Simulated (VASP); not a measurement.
Given:

```
Sc
1.0
    1.57842    -2.73391     0.00000
    1.57842     2.73391     0.00000
    0.00000     0.00000     4.85870
Sc
2
Direct
  0.33333   0.66667   0.25000
  0.66667   0.33333   0.75000
```

Level of theory: LDA (Ceperley-Alder, Perdew-Zunger), VASP's LDA PAW potentials (set 64) (plane waves; VASP). Numerical set-up: 500 eV cut-off, 13×13×8 Γ-centred mesh, first-order Methfessel-Paxton smearing of 0.10 eV, potentials Sc_sv.

Energy and stress use the plane-wave basis of the starting cell. That cell is already compressed: its pressure is 5.0 GPa at this level.

**Question.** The ions, cell shape and volume at an external pressure of 10.0 GPa are relaxed. What does this cell relax into?

**Answer.** 
```
Sc
1.0
    1.54803    -2.68127     0.00000
    1.54803     2.68127     0.00000
    0.00000     0.00000     4.76165
Sc
2
Direct
  0.33333   0.66667   0.25000
  0.66667   0.33333   0.75000
```
Space group P6_3/mmc (194), at a tolerance of 0.03 Å.

**Question.** How do energy and volume change from the first to the last step?

**Answer.** The energy (σ→0) changes by +55.4 meV/atom and the volume by -5.7 %, in 3 ionic steps.

The compound is Sc in the hcp structure. This run relaxes it under an external pressure of 10 GPa. Symmetry was kept, so distortions that lower it aren't found.
